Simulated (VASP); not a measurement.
VASP ran on this input.

**KPOINTS**
```
Automatic mesh
0
Gamma
9 9 5
0 0 0
```

File POSCAR:
```
Ho
1
    1.8258000000    -3.1623780000     0.0000000000
    1.8258000000     3.1623780000     0.0000000000
    0.0000000000     0.0000000000     5.7324000000
Ho
2
Direct
  0.3333330000   0.6666670000   0.2500000000
  0.6666670000   0.3333330000   0.7500000000
```

### INCAR
```
SYSTEM = Ho
PREC = Accurate
ENCUT = 400
EDIFF = 1E-6
NELM = 60
ALGO = VeryFast
LREAL = .FALSE.
LASPH = .TRUE.
ISMEAR = 1
SIGMA = 0.1
GGA = PE
LMAXMIX = 6
LWAVE = .FALSE.
LCHARG = .FALSE.
ISIF = 2
NELMDL = -1
```

POTCAR, in this order: Ho_3 (PBE.64 set). Program: vasp_std.

What VASP printed:

standard output:
```
...
RMM:  21     0.441586062097E+03   -0.68081E+00   -0.84557E+00  1870   0.278E+01    0.223E+01
RMM:  22     0.441197966028E+03   -0.38810E+00   -0.35772E+00  1872   0.252E+01    0.218E+01
RMM:  23     0.440800833899E+03   -0.39713E+00   -0.43403E+00  1872   0.243E+01    0.206E+01
RMM:  24     0.440554589367E+03   -0.24624E+00   -0.25472E+00  1872   0.233E+01    0.222E+01
RMM:  25     0.440271978650E+03   -0.28261E+00   -0.30124E+00  1872   0.228E+01    0.244E+01
RMM:  26     0.440094612179E+03   -0.17737E+00   -0.18902E+00  1872   0.223E+01    0.208E+01
RMM:  27     0.439869527591E+03   -0.22508E+00   -0.24240E+00  1868   0.220E+01    0.191E+01
RMM:  28     0.439723817714E+03   -0.14571E+00   -0.14965E+00  1872   0.213E+01    0.179E+01
RMM:  29     0.439564422844E+03   -0.15939E+00   -0.16386E+00  1872   0.208E+01    0.182E+01
RMM:  30     0.439469936560E+03   -0.94486E-01   -0.93784E-01  1872   0.204E+01    0.165E+01
RMM:  31     0.439348971010E+03   -0.12097E+00   -0.12172E+00  1872   0.200E+01    0.176E+01
RMM:  32     0.439266587548E+03   -0.82383E-01   -0.85190E-01  1871   0.197E+01    0.174E+01
RMM:  33     0.439134038973E+03   -0.13255E+00   -0.13738E+00  1871   0.194E+01    0.156E+01
RMM:  34     0.439028163410E+03   -0.10588E+00   -0.12025E+00  1864   0.194E+01    0.136E+01
RMM:  35     0.438899396392E+03   -0.12877E+00   -0.15162E+00  1869   0.195E+01    0.128E+01
RMM:  36     0.438742267471E+03   -0.15713E+00   -0.17871E+00  1872   0.206E+01    0.131E+01
RMM:  37     0.438633447513E+03   -0.10882E+00   -0.10995E+00  1872   0.184E+01    0.117E+01
RMM:  38     0.438575664360E+03   -0.57783E-01   -0.60748E-01  1866   0.181E+01    0.785E+00
RMM:  39     0.438541878843E+03   -0.33786E-01   -0.35360E-01  1870   0.178E+01    0.629E+00
RMM:  40     0.438470912049E+03   -0.70967E-01   -0.72209E-01  1872   0.175E+01    0.569E+00
RMM:  41     0.438431999099E+03   -0.38913E-01   -0.40344E-01  1872   0.172E+01    0.585E+00
RMM:  42     0.438358214975E+03   -0.73784E-01   -0.74027E-01  1853   0.171E+01    0.495E+00
RMM:  43     0.438324361844E+03   -0.33853E-01   -0.35593E-01  1863   0.168E+01    0.503E+00
RMM:  44     0.438245846570E+03   -0.78515E-01   -0.79326E-01  1872   0.166E+01    0.486E+00
RMM:  45     0.438219523096E+03   -0.26323E-01   -0.28103E-01  1867   0.165E+01    0.465E+00
RMM:  46     0.438135488087E+03   -0.84035E-01   -0.85742E-01  1872   0.163E+01    0.447E+00
RMM:  47     0.438115985917E+03   -0.19502E-01   -0.20874E-01  1871   0.161E+01    0.444E+00
RMM:  48     0.438047398315E+03   -0.68588E-01   -0.68349E-01  1744   0.161E+01    0.403E+00
RMM:  49     0.438042786604E+03   -0.46117E-02   -0.54357E-02  1872   0.158E+01    0.398E+00
RMM:  50     0.437973288496E+03   -0.69498E-01   -0.70338E-01  1872   0.156E+01    0.415E+00
RMM:  51     0.437970992003E+03   -0.22965E-02   -0.36020E-02  1870   0.154E+01    0.388E+00
RMM:  52     0.437915434319E+03   -0.55558E-01   -0.52345E-01  1866   0.158E+01    0.425E+00
RMM:  53     0.437913631373E+03   -0.18029E-02   -0.26701E-02  1872   0.152E+01    0.410E+00
RMM:  54     0.437848796677E+03   -0.64835E-01   -0.65412E-01  1872   0.150E+01    0.436E+00
RMM:  55     0.437843899067E+03   -0.48976E-02   -0.61178E-02  1871   0.149E+01    0.435E+00
RMM:  56     0.437781312954E+03   -0.62586E-01   -0.64004E-01  1837   0.147E+01    0.442E+00
RMM:  57     0.437772001519E+03   -0.93114E-02   -0.11217E-01  1865   0.160E+01    0.852E+00
RMM:  58     0.437725553642E+03   -0.46448E-01   -0.37095E-01  1872   0.152E+01    0.934E+00
RMM:  59     0.437710570122E+03   -0.14984E-01   -0.12919E-01  1859   0.146E+01    0.973E+00
RMM:  60     0.437665056224E+03   -0.45514E-01   -0.45915E-01  1871   0.143E+01

 -----------------------------------------------------------------------------
|                                                                             |
|           W    W    AA    RRRRR   N    N  II  N    N   GGGG   !!!           |
|           W    W   A  A   R    R  NN   N  II  NN   N  G    G  !!!           |
|           W    W  A    A  R    R  N N  N  II  N N  N  G       !!!           |
|           W WW W  AAAAAA  RRRRR   N  N N  II  N  N N  G  GGG   !            |
|           WW  WW  A    A  R   R   N   NN  II  N   NN  G    G                |
|           W    W  A    A  R    R  N    N  II  N    N   GGGG   !!!           |
|                                                                             |
|     The electronic self-consistency was not achieved in the given           |
|     number of steps (NELM). The forces and other quantities evaluated       |
|     might not be reliable so examine the results carefully. If you find     |
|     spurious results, we suggest increasing NELM, if you were close to      |
|     convergence or switching to a different ALGO or adjusting the           |
|     density mixing parameters otherwise.                                    |
|                                                                             |
 -----------------------------------------------------------------------------

   1 F= 0.43766506E+03 E0= 0.43766534E+03  d E =-.850449E-03
```

**OUTCAR**
```
------------------------ aborting loop EDIFF was not reached (unconverged)  ----------------------------
  FORCE on cell =-STRESS in cart. coord.  units (eV):
  Direction    XX          YY          ZZ          XY          YZ          ZX
  --------------------------------------------------------------------------------------
  Total       26.8465772     26.8465710     27.4268564      0.0000000      0.0000000      0.0000000
  in kB      649.7795517    649.7794019    663.8243035      0.0000000      0.0000000      0.0000000
  external PRESSURE =     654.4610857 kB  Pullay stress =       0.0000000 kB
  volume of cell :       66.20
      direct lattice vectors                 reciprocal lattice vectors
     1.825800000 -3.162378000  0.000000000     0.273852558 -0.158108866  0.000000000
     1.825800000  3.162378000  0.000000000     0.273852558  0.158108866  0.000000000
     0.000000000  0.000000000  5.732400000     0.000000000  0.000000000  0.174447003
 POSITION                                       TOTAL-FORCE (eV/Angst)
 -----------------------------------------------------------------------------------
      1.82580      1.05413      1.43310        -0.000000     -0.000000      0.000000
      1.82580     -1.05413      4.29930         0.000000      0.000000      0.000000
 -----------------------------------------------------------------------------------
    total drift:                                0.000004      0.000111     -0.000012
  FREE ENERGIE OF THE ION-ELECTRON SYSTEM (eV)
  ---------------------------------------------------
  free  energy   TOTEN  =       437.6650562241 eV

  energy  without entropy=      437.6659066726  energy(sigma->0) =      437.66533971
```
(Selected blocks of OUTCAR.)

**Question.** Read input and log: which fault does this run have?
(A) LEPSILON was set with a meta-GGA
(B) NSW = 0, so the ions never move
(C) ALGO = VeryFast starts from random orbitals with almost no delay (NELMDL = -1)
(D) ICHARG = 11 asks for a fixed density, but there is no CHGCAR

**Answer.** C, ALGO = VeryFast starts from random orbitals with almost no delay (NELMDL = -1). The run did not converge; its last values are not results. Against the sound run, the energy per atom (σ→0) rises by 223.333 eV/atom; the pressure rises by 67.54 GPa.

To mend it, set ALGO = Normal, remove NELMDL.

The mended run (PBE GGA, plane waves, VASP's PBE PAW potentials (set 64)) converges, and its OSZICAR ends with
```
   1 F= -.90011441E+01 E0= -.90012981E+01  d E =0.462131E-03
```

The crystal is Ho metal in the hcp structure. The cell was not relaxed at this level. The 4f electrons are frozen in the core of the lanthanide potential, so the 4f levels and their magnetism are missing.
